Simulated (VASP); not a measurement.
Input:

```
CELL_PARAMETERS angstrom
      0.00000     3.30524     3.26031
      3.25909     0.00000     3.26031
      3.25909     3.30524     0.00000
ATOMIC_POSITIONS crystal
  Na 0.25000 0.25000 0.25000
  Na 0.75000 0.75000 0.75000
  S  0.98866 0.01134 0.01134
```

Computed with PBE GGA, VASP's PBE PAW potentials (set 64) (plane waves; VASP). Settings: 400 eV cut-off, 5×5×5 Γ-centred mesh, Gaussian smearing of 0.050 eV, potentials Na_pv S.

What does the run give for the energy per atom (σ→0), largest force, band gap (on the k-mesh) with the smallest direct gap where there is one?

```yaml
band gap (on the k-mesh): 2.46 eV
smallest direct gap (on the k-mesh): 2.46 eV
energy per atom (σ→0): -3.322 eV/atom
largest_force: 0.207 eV/Å
```

Only differences to runs with the same potentials and settings are physical.

The compound is Na2S in the antifluorite structure. The cell was not relaxed at this level, atoms are displaced from their ideal sites.
